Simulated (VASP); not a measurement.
# MnBr2 (R-3m) in VASP: single point with r2SCAN+U

Aim: the single point of MnBr2 with r2SCAN+U.

Everything below comes from runs of VASP 6.6.1. Logs are shortened: lines on timing, memory, paths and dates and some standing lists are left out, and cuts for length are marked.

## Step 1: The cell of the first run

The structure is trigonal, space group R-3m (No. 166). The conventional cell has a = 3.720 Å, b = 3.720 Å, c = 18.880 Å, α = 90.00°, β = 90.00°, γ = 120.00°. Within 3.4 Å of Mn (site symmetry -3m) lie 6 Br at 2.56 Å. Br (site symmetry 3m) has 3 Mn at 2.56 Å and 9 Br at 3.51 to 3.72 Å within 3.8 Å.

## Step 2: Single point, r2SCAN+U

Contents of POSCAR:

```
MnBr2
1.0
    3.7198196905     -0.0000002712     -0.0000000983
   -1.8599096104      3.2214584851     -0.0000009726
    0.0000000097     -2.1476369036      6.2933461674
Mn Br
1 2
Direct
    0.0000000000      0.0000000000      0.0000000000
    0.2597594073      0.5195188146      0.7792782220
    0.7402405927      0.4804811854      0.2207217780
```

Contents of INCAR.step1:

```
SYSTEM = MnBr2
PREC = Accurate
ENCUT = 750
ISMEAR = -1
SIGMA = 0.1
LREAL = .FALSE.
LASPH = .TRUE.
NELM = 200
LMAXMIX = 4
LDAU = .TRUE.
LDAUTYPE = 2
LDAUL = 2 -1
LDAUU = 4.63 0
LDAUJ = 0 0
NBANDS = 22
GGA = PE
ALGO = Normal
EDIFF = 1E-5
LWAVE = .TRUE.
LCHARG = .FALSE.
GGA_COMPAT = .FALSE.
```

Contents of INCAR.step2:

```
SYSTEM = MnBr2
PREC = Accurate
ENCUT = 750
EDIFF = 1E-6
ISMEAR = -1
SIGMA = 0.1
LREAL = .FALSE.
LASPH = .TRUE.
NELM = 200
ALGO = Normal
ISIF = 2
LWAVE = .FALSE.
LCHARG = .FALSE.
LMAXMIX = 4
LDAU = .TRUE.
LDAUTYPE = 2
LDAUL = 2 -1
LDAUU = 4.63 0
LDAUJ = 0 0
LDAUPRINT = 1
METAGGA = R2SCAN
LMIXTAU = .TRUE.
NBANDS = 22
ISTART = 1
GGA_COMPAT = .FALSE.
```

Contents of KPOINTS:

```
Automatic mesh
0
G
  6 6 6
  0 0 0
```

Potentials or basis: VASP PAW PBE potentials, release 64 (Mn_sv, Br).

Command:

```sh
$ cat potpaw_PBE.64/Mn_sv/POTCAR potpaw_PBE.64/Br/POTCAR > POTCAR
$ cp INCAR.step1 INCAR
$ mpirun -np 1 vasp_std > vasp.out
$ cp INCAR.step2 INCAR
$ mpirun -np 1 vasp_std > vasp.out
```

OUTCAR:

```text
SYSTEM = MnBr2
   PREC = Accurate
   ENCUT = 750
   EDIFF = 1E-6
   ISMEAR = -1
   LREAL = .FALSE.
   LASPH = .TRUE.
   NELM = 200
   ISIF = 2
   METAGGA = R2SCAN
   ISTART = 1

 ion  position               nearest neighbor table
   1  0.000  0.000  0.000-   2 2.56   3 2.56   3 2.56   2 2.56   2 2.56   3 2.56
   2  0.260  0.520  0.779-   1 2.56   1 2.56   1 2.56
   3  0.740  0.480  0.221-   1 2.56   1 2.56   1 2.56

  LATTYP: Found a trigonal (rhomboedric) cell.
 ALAT       =     6.6497030199
 COS(alpha) =     0.8435378540

  Lattice vectors:

 A1 = (   0.0000000097,  -2.1476369036,   6.2933461674)
 A2 = (   1.8599100898,   1.0738213103,   6.2933450965)
 A3 = (  -1.8599096007,   1.0738215815,   6.2933451948)

Analysis of symmetry for initial positions (statically):
=====================================================================
 Subroutine PRICEL returns:
 Original cell was already a primitive cell.

 Routine SETGRP: Setting up the symmetry group for a
 trigonal (rhombohedral) supercell.

 Subroutine GETGRP returns: Found 12 space group operations
 (whereof 12 operations were pure point group operations)
 out of a pool of 12 trial point group operations.

The static configuration has the point symmetry D_3d.

Analysis of symmetry for dynamics (positions and initial velocities):
=====================================================================
 Subroutine PRICEL returns:
 Original cell was already a primitive cell.

 Routine SETGRP: Setting up the symmetry group for a
 trigonal (rhombohedral) supercell.

 Subroutine GETGRP returns: Found 12 space group operations
 (whereof 12 operations were pure point group operations)
 out of a pool of 12 trial point group operations.

The dynamic configuration has the point symmetry D_3d.

 Subroutine INISYM returns: Found 12 space group operations
 (whereof 12 operations are pure point group operations),
 and found     1 'primitive' translations

[... 142 lines left out ...]
spin component  1

  0.5232  0.0000  0.0000 -0.3987 -0.0000
  0.0000  0.4589 -0.0000  0.0000 -0.3987
  0.0000 -0.0000  0.4496 -0.0000  0.0000
 -0.3987  0.0000 -0.0000  0.4589 -0.0000
 -0.0000 -0.3987  0.0000 -0.0000  0.5232

spin component  2

  0.5232  0.0000  0.0000 -0.3987 -0.0000
  0.0000  0.4589 -0.0000  0.0000 -0.3987
  0.0000 -0.0000  0.4496 -0.0000  0.0000
 -0.3987  0.0000 -0.0000  0.4589 -0.0000
 -0.0000 -0.3987  0.0000 -0.0000  0.5232

 occupancies and eigenvectors

  o =  0.0910  v = -0.5663 -0.4043  0.0000 -0.6138 -0.3730  0.0000  0.0000  0.0000  0.0000  0.0000      0.0000  0.0000  0.0000  0.0000  0.0000  0.0000  0.0000  0.0000  0.0000  0.0000
  o =  0.0910  v =  0.0000  0.0000  0.0000  0.0000  0.0000 -0.5663 -0.4043  0.0000 -0.6138 -0.3730      0.0000  0.0000  0.0000  0.0000  0.0000  0.0000  0.0000  0.0000  0.0000  0.0000
  o =  0.0910  v =  0.3730 -0.6138  0.0000  0.4043 -0.5663  0.0000  0.0000  0.0000  0.0000  0.0000      0.0000  0.0000  0.0000  0.0000  0.0000  0.0000  0.0000  0.0000  0.0000  0.0000
  o =  0.0910  v =  0.0000  0.0000  0.0000  0.0000  0.0000  0.3730 -0.6138  0.0000  0.4043 -0.5663      0.0000  0.0000  0.0000  0.0000  0.0000  0.0000  0.0000  0.0000  0.0000  0.0000
  o =  0.4496  v =  0.0000  0.0000  0.0000  0.0000  0.0000  0.0000 -0.0000 -1.0000 -0.0000  0.0000      0.0000  0.0000  0.0000  0.0000  0.0000  0.0000  0.0000  0.0000  0.0000  0.0000
  o =  0.4496  v =  0.0000 -0.0000 -1.0000 -0.0000  0.0000  0.0000  0.0000  0.0000  0.0000  0.0000      0.0000  0.0000  0.0000  0.0000  0.0000  0.0000  0.0000  0.0000  0.0000  0.0000
  o =  0.8911  v =  0.0000  0.0000  0.0000  0.0000  0.0000 -0.6919 -0.2288  0.0000  0.6383  0.2480      0.0000  0.0000  0.0000  0.0000  0.0000  0.0000  0.0000  0.0000  0.0000  0.0000
  o =  0.8911  v = -0.6919 -0.2288  0.0000  0.6383  0.2480  0.0000  0.0000  0.0000  0.0000  0.0000      0.0000  0.0000  0.0000  0.0000  0.0000  0.0000  0.0000  0.0000  0.0000  0.0000
  o =  0.8911  v =  0.0000  0.0000  0.0000  0.0000  0.0000  0.2480 -0.6383  0.0000 -0.2288  0.6919      0.0000  0.0000  0.0000  0.0000  0.0000  0.0000  0.0000  0.0000  0.0000  0.0000
  o =  0.8911  v =  0.2480 -0.6383  0.0000 -0.2288  0.6919  0.0000  0.0000  0.0000  0.0000  0.0000      0.0000  0.0000  0.0000  0.0000  0.0000  0.0000  0.0000  0.0000  0.0000  0.0000

 number of electron      29.0000000 magnetization

 Free energy of the ion-electron system (eV)
  ---------------------------------------------------
  ext. energy  EPLUGINS =         0.00000000
  ---------------------------------------------------
  free energy    TOTEN  =       -38.64947883 eV

  energy without entropy =      -38.52724773  energy(sigma->0) =      -38.58836328

 E-fermi :   3.2004     XC(G=0):  -9.4640

 val. band max:        3.1941677738   @ k =  -0.0000   0.0000   0.1667
 cond. band min:       3.2156040322   @ k =  -0.0000   0.0000   0.3333
 fundamental gap:      0.0214362583
 Fermi energy:         3.2004414128

 k-point     1 :       0.0000    0.0000    0.0000
  band No.  band energies     occupation
      1     -78.4720      2.00000
      2     -46.2892      2.00000
      3     -45.9148      2.00000
      4     -45.9148      2.00000
      5     -13.6033      2.00000
      6     -12.7021      2.00000
[... 589 lines left out ...]
     21      11.2015      0.00000
     22      12.8002      0.00000

 [... further k-points ...]

------------------------ aborting loop because EDIFF is reached ----------------------------------------

  FORCE on cell =-STRESS in cart. coord.  units (eV):
  Direction    XX          YY          ZZ          XY          YZ          ZX
  --------------------------------------------------------------------------------------
  -------------------------------------------------------------------------------------
  Total        0.0122779      0.0122779      0.0656747     -0.0000000      0.0000000      0.0000000
  in kB        0.2608418      0.2608418      1.3952514     -0.0000000      0.0000004      0.0000000
  external PRESSURE =       0.6389783 kB  Pullay stress =       0.0000000 kB

 VOLUME and BASIS-vectors are now :
 -----------------------------------------------------------------------------
  energy-cutoff  :      750.00
  volume of cell :       75.41
      direct lattice vectors                 reciprocal lattice vectors
     3.719819691 -0.000000271 -0.000000098     0.268830247  0.155209206  0.052965943
    -1.859909610  3.221458485 -0.000000973     0.000000025  0.310418450  0.105931900
     0.000000010 -2.147636904  6.293346167     0.000000004  0.000000050  0.158897998

 POSITION                                       TOTAL-FORCE (eV/Angst)
 -----------------------------------------------------------------------------------
      0.00000      0.00000      0.00000         0.000000     -0.000000      0.000000
      0.00000      0.00000      4.90427        -0.000000     -0.000000     -0.020715
      1.85991      1.07382      1.38908         0.000000      0.000000      0.020715
 -----------------------------------------------------------------------------------
    total drift:                                0.000000      0.000000     -0.000000

  FREE ENERGIE OF THE ION-ELECTRON SYSTEM (eV)
  ---------------------------------------------------
  free  energy   TOTEN  =       -38.6494788326 eV

  energy  without entropy=      -38.5272477344  energy(sigma->0) =      -38.58836328
```

Run time: 5.1 min. Hardware: 1 thread of Intel Xeon Platinum 8259CL at 2.50GHz (Skylake/Cascade Lake), shared host; peak memory 0.35 GiB.

What came out:

```yaml
Free_energy: -38.6495 eV
Pressure: 0.1 GPa
Largest_force: 0.021 eV/Å
Band_gap_on_the_k_mesh: zero (an odd number of electrons rules out a gap without spin polarisation)
```

Forces on the atoms (eV/Å):
```
Mn   0.000  0.000  0.000
Br   0.000  0.000 -0.021
Br   0.000  0.000  0.021
```

Levels at points of the mesh, in eV from the Fermi level:
| k point | band 10 | band 11 | band 12 | band 13 | band 14 | band 15 | band 16 | band 17 | band 18 | band 19 |
| --- | --- | --- | --- | --- | --- | --- | --- | --- | --- | --- |
| (0.00, 0.00, 0.00) | -2.19 | -2.19 | -2.16 | -2.16 | -2.09 | -0.02 | 3.20 | 3.20 | 4.06 | 5.14 |
| (0.50, 0.00, 0.00) | -3.60 | -3.53 | -3.44 | -1.98 | -1.62 | -0.05 | 3.07 | 3.31 | 5.50 | 6.20 |
| (0.00, 0.50, 0.00) | -3.52 | -3.30 | -3.12 | -2.04 | -1.60 | -0.07 | 3.16 | 3.48 | 4.56 | 5.53 |
| (0.00, 0.00, 0.50) | -3.23 | -2.22 | -2.22 | -2.18 | -2.18 | 0.02 | 3.22 | 3.22 | 5.31 | 5.59 |

Eigenvalues of the final occupation matrices:
```
    site  spin  trace               eigenvalues
site 1 d     1   2.41  0.09 0.09 0.45 0.89 0.89
site 1 d     2   2.41  0.09 0.09 0.45 0.89 0.89
```

Caveat: the PAW data sets were made with another functional, which shifts forces and pressure a little; an odd number of electrons without spin polarisation forces a metal; a magnetic or distorted state may lie lower; the run has no spin polarisation; U without spin polarisation on a metal has little footing. Spin polarisation is off, so any magnetic state and its effect on volume and gap are missing.

The gap in the log of VASP goes by the Fermi energy; the results here count the filled bands.